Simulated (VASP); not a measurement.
# HfC with r2SCAN + rVV10: from relaxation to properties, part 2 of 6

Aim: relax HfC, then compute properties on the relaxed cell. The start is a cell from a database of measured crystal structures.

VASP 6.6.1; r2SCAN with rVV10; plane waves and PAW (Hf_pv, C).

So far. Step 2 (Full relaxation (r2SCAN + rVV10)): It ends with forces that vanish by symmetry and a pressure of -0.08 GPa. The volume lies -1.4 % from that of the database's start, which holds the thermal and zero-point expansion of its experiment.

The database entry behind the starting cell differs from later determinations by our own check (about 0.2 % long), so it need not match the best structure at ambient conditions.

**3. Second relaxation**

The basis stayed that of the start cell while the cell moved. A rerun from the cell reached resets it; the error of the finite cutoff stays.

INCAR reads:

```
SYSTEM = HfC
PREC = Accurate
ENCUT = 520
EDIFF = 1E-06
NELM = 100
ISMEAR = 0
SIGMA = 0.05
LREAL = .FALSE.
ALGO = Normal
METAGGA = R2SCAN
LUSE_VDW = .TRUE.
IVDW_NL = 2
BPARAM = 11.95
CPARAM = 0.0093
LASPH = .TRUE.
NBANDS = 13
LORBIT = 11
LWAVE = .FALSE.
LCHARG = .FALSE.
KPAR = 2
IBRION = 2
NSW = 60
ISIF = 3
EDIFFG = -0.01
```

POSCAR reads:

```
HfC
1.0
    0.0000000000      2.3142792225      2.3142792225
    2.3142792225      0.0000000000      2.3142792225
    2.3142792225      2.3142792225      0.0000000000
Hf C
1 1
Direct
    0.5000000000      0.5000000000      0.5000000000
    0.0000000000      0.0000000000      0.0000000000
```

KPOINTS reads:

```
Automatic mesh
0
Gamma
10 10 10
0 0 0
```

The projector-augmented-wave data sets are Hf_pv and C (PBE family, release 64).

Launch:

```bash
mpirun -np 2 vasp_std
```

The log of the run:

```text
[banner, memory and clock lines left out]
running    2 mpi-ranks, on    1 nodes
 distrk:  each k-point on    1 cores,    2 groups
 distr:  one band on    1 cores,    1 groups

 POSCAR found type information on POSCAR HfC
 POSCAR found :  2 types and       2 ions
 [... a notice as in an earlier step ...]

 [... a notice as in an earlier step ...]

 LDA part: xc-table for (None), standard interpolation
 POSCAR, INCAR and KPOINTS ok, starting setup
 FFT: planning ... GRIDC
 FFT: planning ... GRID_SOFT
 FFT: planning ... GRID
 WAVECAR not read
 entering main loop
       N       E                     dE             d eps       ncg     rms          rms(c)
Total rVV10 correction in eV:      0.1899762    15.3039170
Total rVV10 correction in eV:      0.1899762    15.3039170
DAV:   1    -0.149172879120E+02   -0.14917E+02   -0.81396E+03  1222   0.110E+03
DAV:   2    -0.614166050077E+02   -0.46499E+02   -0.43970E+02  1593   0.217E+02
DAV:   3    -0.629697139799E+02   -0.15531E+01   -0.15449E+01  1490   0.286E+01
DAV:   4    -0.629786245513E+02   -0.89106E-02   -0.89096E-02  1402   0.258E+00
DAV:   5    -0.629787136157E+02   -0.89064E-04   -0.89064E-04  1493   0.224E-01    0.639E+01
Total rVV10 correction in eV:      0.1991565    15.3039171
Total rVV10 correction in eV:      0.1991565    15.3039171
DAV:   6    -0.570056155230E+02    0.59731E+01   -0.91372E+00  1387   0.189E+01    0.420E+01
Total rVV10 correction in eV:      0.1948545    15.3039171
Total rVV10 correction in eV:      0.1948545    15.3039171
DAV:   7    -0.571342471929E+02   -0.12863E+00   -0.51424E-01  1392   0.592E+00    0.205E+01
Total rVV10 correction in eV:      0.1938908    15.3039171
Total rVV10 correction in eV:      0.1938908    15.3039171
DAV:   8    -0.571456251416E+02   -0.11378E-01   -0.24700E-02  1567   0.144E+00    0.366E+00
Total rVV10 correction in eV:      0.1947756    15.3039171
Total rVV10 correction in eV:      0.1947756    15.3039171
DAV:   9    -0.571443652582E+02    0.12599E-02   -0.33865E-03  1442   0.431E-01    0.151E+00
Total rVV10 correction in eV:      0.1952287    15.3039171
Total rVV10 correction in eV:      0.1952287    15.3039171
DAV:  10    -0.571444903362E+02   -0.12508E-03   -0.69184E-04  1402   0.229E-01    0.316E-01
Total rVV10 correction in eV:      0.1952633    15.3039171
Total rVV10 correction in eV:      0.1952633    15.3039171
DAV:  11    -0.571444908216E+02   -0.48540E-06   -0.20657E-05  1553   0.441E-02    0.287E-01
Total rVV10 correction in eV:      0.1952239    15.3039171
Total rVV10 correction in eV:      0.1952239    15.3039171
DAV:  12    -0.571444940882E+02   -0.32666E-05   -0.16859E-05  1417   0.339E-02    0.360E-03
Total rVV10 correction in eV:      0.1952251    15.3039171
Total rVV10 correction in eV:      0.1952251    15.3039171
DAV:  13    -0.571444943970E+02   -0.30878E-06   -0.79372E-07   841   0.824E-03
Total rVV10 correction in eV:      0.1952304    15.3039171
Total rVV10 correction in eV:      0.1952304    15.3039171
Total rVV10 correction in eV:      0.1952325    15.3039171
Total rVV10 correction in eV:      0.1952325    15.3039171
   1 F= -.57144494E+02 E0= -.57144468E+02  d E =-.571445E+02
 curvature:   0.00 expect dE= 0.000E+00 dE for cont linesearch  0.000E+00
 trial: gam= 0.00000 g(F)=  0.542E-60 g(S)=  0.885E-05 ort = 0.000E+00 (trialstep = 0.100E+01)
 search vector abs. value=  0.885E-05
 reached required accuracy - stopping structural energy minimisation
```

Wall time 49 s (2 MPI ranks of Intel Xeon Platinum 8488C (Sapphire Rapids), shared host); peak memory 0.42 GiB.

From OUTCAR (step 3):

```text
  LATTYP: Found a face centered cubic cell.
 ALAT       =     4.6285584450

The static configuration has the point symmetry O_h .

 Found     47 irreducible k-points:

   ENCUT  =  520.0 eV  38.22 Ry    6.18 a.u.   6.09  6.09  6.09*2*pi/ulx,y,z

   NELECT =      14.0000    total number of electrons

 E-fermi :   6.0710

 k-point     1 :       0.0000    0.0000    0.0000
  band No.  band energies     occupation
      1     -24.6656      2.00000
      2     -24.6656      2.00000
      3     -24.6656      2.00000
      4      -7.1182      2.00000
      5       7.0121      0.00000
      6       7.0121      0.00000
      7       7.0121      0.00000
      8       7.6256      0.00000
      9       7.6256      0.00000
    ...

 k-point     2 :       0.1000    0.0000    0.0000
  band No.  band energies     occupation
    ...
      3     -24.6723      2.00000
      4      -6.8581      2.00000
      5       5.6300      2.00000
      6       5.9873      1.98213
      7       5.9873      1.98212
      8       8.0351      0.00000
      9       8.0351      0.00000
     10       8.3908      0.00000
     11      10.7483      0.00000
     12      10.7483      0.00000
    ...

  Total       -0.0110587     -0.0110587     -0.0110587     -0.0000000     -0.0000000      0.0000000
  in kB       -0.7147247     -0.7147247     -0.7147247     -0.0000000     -0.0000000      0.0000000
  external PRESSURE =      -0.7147247 kB  Pullay stress =       0.0000000 kB

  energy-cutoff  :      520.00
  volume of cell :       24.79
      direct lattice vectors                 reciprocal lattice vectors
     0.000000000  2.314279223  2.314279223    -0.216049989  0.216049989  0.216049989
     2.314279223  0.000000000  2.314279223     0.216049989 -0.216049989  0.216049989
     2.314279223  2.314279223  0.000000000     0.216049989  0.216049989 -0.216049989

 POSITION                                       TOTAL-FORCE (eV/Angst)
 -----------------------------------------------------------------------------------
      2.31428      2.31428      2.31428        -0.000000     -0.000000     -0.000000
      0.00000      0.00000      0.00000         0.000000      0.000000      0.000000
 -----------------------------------------------------------------------------------
    total drift:                                0.000000     -0.000000      0.000000

  FREE ENERGIE OF THE ION-ELECTRON SYSTEM (eV)
  ---------------------------------------------------
  free  energy   TOTEN  =       -57.1444943970 eV

  energy  without entropy=      -57.1444406933  energy(sigma->0) =      -57.14446755

 total charge
# of ion       s       p       d       tot
------------------------------------------
    1        0.320   6.652   1.654   8.626
    2        0.884   1.531   0.000   2.415
--------------------------------------------------
tot          1.205   8.183   1.654  11.041

[... 5 parts as in an earlier step ...]

[... 6 further parts left out ...]
```

Little changed from the start: no atom moved by 0.005 Å and no cell edge by 0.1 %.

This step gave:

```
free energy (TOTEN)             : -57.1445 eV
pressure                        : -0.07147 GPa
SCF cycles over all ionic steps : 13
```

It ends with forces that vanish by symmetry and a pressure of -0.07 GPa. The volume moved by under 0.01 %: the run met its threshold at the first step.

**4. Single point with fields (r2SCAN + rVV10)**

A single point on the relaxed cell gives a clean self-consistent state, with density, ELF and potential written out.

Edit INCAR of step 3 so:

```diff
@@ -18,7 +18,5 @@
 LWAVE = .FALSE.
-LCHARG = .FALSE.
-KPAR = 2
-IBRION = 2
-NSW = 60
-ISIF = 3
-EDIFFG = -0.01
+LCHARG = .TRUE.
+ISIF = 2
+LELF = .TRUE.
+LVHAR = .TRUE.
```

POSCAR is that of step 3.

KPOINTS is that of step 3.

Launch:

```bash
mpirun -np 2 vasp_std
```

The log of the run:

```text
[banner, memory and clock lines left out]
running    2 mpi-ranks, on    1 nodes
 distrk:  each k-point on    2 cores,    1 groups
 distr:  one band on    1 cores,    2 groups

 POSCAR found type information on POSCAR HfC
 POSCAR found :  2 types and       2 ions
 [... a notice as in an earlier step ...]

 [... a notice as in an earlier step ...]

 LDA part: xc-table for (None), standard interpolation
|                                                                             |
|           W    W    AA    RRRRR   N    N  II  N    N   GGGG   !!!           |
|           W    W   A  A   R    R  NN   N  II  NN   N  G    G  !!!           |
|           W    W  A    A  R    R  N N  N  II  N N  N  G       !!!           |
|           W WW W  AAAAAA  RRRRR   N  N N  II  N  N N  G  GGG   !            |
|           WW  WW  A    A  R   R   N   NN  II  N   NN  G    G                |
|           W    W  A    A  R    R  N    N  II  N    N   GGGG   !!!           |
|                                                                             |
|     The number of bands has been changed from the values supplied in        |
|     The orbitals not found in the WAVECAR file will be initialized with     |
|     random numbers, which is usually adequate. For correlated               |
|     calculations, however, you should redo the groundstate calculation.     |
|     I found NBANDS = 13. Now, NBANDS = 14.                                  |
|                                                                             |

 POSCAR, INCAR and KPOINTS ok, starting setup
 FFT: planning ... GRIDC
 FFT: planning ... GRID_SOFT
 FFT: planning ... GRID
 WAVECAR not read
 entering main loop
       N       E                     dE             d eps       ncg     rms          rms(c)
Total rVV10 correction in eV:      0.1899762    15.3039170
DAV:   1    -0.142358782080E+02   -0.14236E+02   -0.80457E+03  1324   0.102E+03
DAV:   2    -0.614407826231E+02   -0.47205E+02   -0.44266E+02  1654   0.209E+02
DAV:   3    -0.629713203255E+02   -0.15305E+01   -0.15253E+01  1604   0.272E+01
DAV:   4    -0.629786618203E+02   -0.73415E-02   -0.73410E-02  1538   0.232E+00
DAV:   5    -0.629787144344E+02   -0.52614E-04   -0.52607E-04  1710   0.174E-01    0.639E+01
Total rVV10 correction in eV:      0.1991569    15.3039171
DAV:   6    -0.569993295823E+02    0.59794E+01   -0.80151E+00  1436   0.176E+01    0.421E+01
Total rVV10 correction in eV:      0.1947741    15.3039171
DAV:   7    -0.571339936975E+02   -0.13466E+00   -0.57119E-01  1628   0.574E+00    0.205E+01
Total rVV10 correction in eV:      0.1937342    15.3039171
DAV:   8    -0.571457367409E+02   -0.11743E-01   -0.29472E-02  1604   0.140E+00    0.367E+00
Total rVV10 correction in eV:      0.1947218    15.3039171
DAV:   9    -0.571443472851E+02    0.13895E-02   -0.39320E-03  1520   0.423E-01    0.162E+00
Total rVV10 correction in eV:      0.1951892    15.3039171
DAV:  10    -0.571444873626E+02   -0.14008E-03   -0.63155E-04  1556   0.207E-01    0.135E-01
Total rVV10 correction in eV:      0.1952593    15.3039171
DAV:  11    -0.571444881822E+02   -0.81953E-06   -0.32444E-05  1616   0.494E-02    0.298E-01
Total rVV10 correction in eV:      0.1952225    15.3039171
DAV:  12    -0.571444934616E+02   -0.52794E-05   -0.15937E-05  1556   0.310E-02    0.799E-03
Total rVV10 correction in eV:      0.1952241    15.3039171
DAV:  13    -0.571444944365E+02   -0.97493E-06   -0.68721E-07   874   0.732E-03
Total rVV10 correction in eV:      0.1952302    15.3039171
Total rVV10 correction in eV:      0.1952328    15.3039171
   1 F= -.57144494E+02 E0= -.57144468E+02  d E =-.537219E-04
```

It took 34 s on 2 MPI ranks; peak memory 0.34 GiB.

Parts of OUTCAR (step 4):

```text
The static configuration has the point symmetry O_h .

 Found     47 irreducible k-points:

   k-points           NKPTS =     47   k-points in BZ     NKDIM =     47   number of bands    NBANDS=     14

   NELECT =      14.0000    total number of electrons

 E-fermi :   6.0710

 k-point     1 :       0.0000    0.0000    0.0000
  band No.  band energies     occupation
      1     -24.6656      2.00000
      2     -24.6656      2.00000
      3     -24.6656      2.00000
      4      -7.1183      2.00000
      5       7.0121      0.00000
      6       7.0121      0.00000
      7       7.0121      0.00000
      8       7.6256      0.00000
      9       7.6256      0.00000
    ...

 k-point     2 :       0.1000    0.0000    0.0000
  band No.  band energies     occupation
    ...
      3     -24.6724      2.00000
      4      -6.8581      2.00000
      5       5.6300      2.00000
      6       5.9873      1.98212
      7       5.9873      1.98212
      8       8.0351      0.00000
      9       8.0351      0.00000
     10       8.3908      0.00000
     11      10.7483      0.00000
     12      10.7483      0.00000
    ...

  Total       -0.0111855     -0.0111855     -0.0111855      0.0000000      0.0000000      0.0000000
  in kB       -0.7229194     -0.7229194     -0.7229194      0.0000000      0.0000000      0.0000000
  external PRESSURE =      -0.7229194 kB  Pullay stress =       0.0000000 kB

 POSITION                                       TOTAL-FORCE (eV/Angst)
 -----------------------------------------------------------------------------------
      2.31428      2.31428      2.31428        -0.000000      0.000000      0.000000
      0.00000      0.00000      0.00000         0.000000     -0.000000      0.000000
 -----------------------------------------------------------------------------------
    total drift:                                0.000000     -0.000000      0.000000

  FREE ENERGIE OF THE ION-ELECTRON SYSTEM (eV)
  ---------------------------------------------------
  free  energy   TOTEN  =       -57.1444944365 eV

  energy  without entropy=      -57.1444407146  energy(sigma->0) =      -57.14446758

[... 8 parts as in an earlier step ...]

[... 5 further parts left out ...]
```

This step gave:

```
SCF cycles : 13
bands      : 14
pressure   : -0.07229 GPa
```

Valence electrons inside each PAW sphere by angular momentum. Sphere charges, by row:

```csv
atom,s (e),p (e),d (e),tot (e)
Hf1,0.32,6.652,1.654,8.626
C2,0.884,1.531,0,2.415
```

Electrostatic potential energy in the ac plane of the conventional cell at fractional y = 0.000, with atoms of Hf and C within 0.2 Å of it. With pseudopotentials it is smooth inside the atoms' cores, unlike the true potential.

Values in eV, 13 rows by 14 columns, each cell a mean:
```
-33 -35  -6  -4 -12 -18 -22 -24 -20 -15  -8  -3 -18 -39
-21  -9  -1  -2  -8 -14 -17 -18 -16 -12  -5  -1  -3 -16
 -4  -3   0   0  -3  -7 -10 -11  -9  -5  -1   0  -1  -4
-10  -9  -5  -1   0  -1  -4  -4  -3   0   0  -3  -7 -10
-18 -16 -11  -4   0  -3 -15 -20  -8  -1  -2  -8 -14 -17
-23 -20 -15  -8  -3 -17 -39 -33 -34  -6  -4 -12 -18 -22
-25 -21 -15  -8  -4 -25 -33 -16 -40  -8  -5 -12 -19 -24
-21 -18 -14  -6  -2  -9 -33 -37 -22  -3  -3 -10 -16 -20
-14 -13  -9  -3   0  -1  -5  -7  -3   0  -1  -6 -11 -14
 -7  -5  -2   0  -1  -3  -6  -7  -5  -2   0  -1  -4  -6
 -7  -3   0  -1  -5 -11 -14 -14 -13  -8  -3   0  -1  -5
-36 -21  -3  -3 -10 -16 -20 -21 -18 -13  -6  -2  -9 -32
-17 -40  -8  -5 -12 -19 -24 -25 -21 -15  -8  -4 -24 -34
```
Columns run along a (4.6 Å; values clipped at the 3rd and 97th percentile), rows up along c (4.6 Å), edges of the conventional cell, whose origin can differ from the input's. Atoms in or near the plane, at fractional coordinates: Hf at (0.50, 0.00), Hf at (0.00, 0.50), C at (0.00, 0.00), C at (0.50, 0.50).

ELF in the ac plane of the conventional cell at fractional y = 0.000, with atoms of Hf and C within 0.2 Å of it. It is the smooth field of the valence electrons, not physical close to the nuclei.

Ten even steps from '0' (0.02) to '9' (0.78), each cell a mean:
```
48953511353795
99942455522799
66531234212466
43124666653123
54227999984145
13537964895352
03538931795450
35427987994253
54126899873124
43322344332234
88731245312688
79942543442798
17954500253893
```
Columns run along a (4.6 Å), rows up along c (4.6 Å), edges of the conventional cell, whose origin can differ from the input's. Atoms in or near the plane, at fractional coordinates: Hf at (0.50, 0.00), Hf at (0.00, 0.50), C at (0.00, 0.00), C at (0.50, 0.50).

Valence density in the ac plane of the conventional cell at fractional y = 0.000, with atoms of Hf and C within 0.2 Å of it. It is the smooth field of the valence electrons, not physical close to the nuclei.

Ten even steps from '_' (0.2 e/Å³) to '@' (3.6 e/Å³), each cell a mean:
```
==--..__..++%%@@##--__..::==
::..______::==++--..____..::
..__________....____________
..____________..__________..
++--..____..::::..______::==
@@##--__..::====--..__..++%%
@@%%--__..--==----..__..**@@
%%++::____::----::..____--##
--..________......______..::
____________________________
....______..::--..________..
--::..____--####++::____..--
----..__..**@@@@%%--__..::==
```
Columns run along a (4.6 Å), rows up along c (4.6 Å), edges of the conventional cell, whose origin can differ from the input's. Atoms in or near the plane, at fractional coordinates: Hf at (0.50, 0.00), Hf at (0.00, 0.50), C at (0.00, 0.00), C at (0.50, 0.50).

In this run the pressure is -0.07 GPa, small enough to go on.

[end of part 2 of 6]

[Lines on the potential files, build, host, timing and source positions are cut from VASP's logs without a mark.]

[Logs are printed without paths, hosts, clocks, repeated set-up lines and the standing remarks that a program may print on its own settings, such as how far it seeks lower states.]

[Hosts, paths, dates, database ids (printed as entryN), source tags and the programs' standing remarks are cut or masked in the printed files.]

[A measured line is paired with the nearest computed mode of its activity, which favours agreement.]

[In band tables of VASP the shares of atoms and orbitals are scaled to a sum of 1 inside the atoms' spheres.]
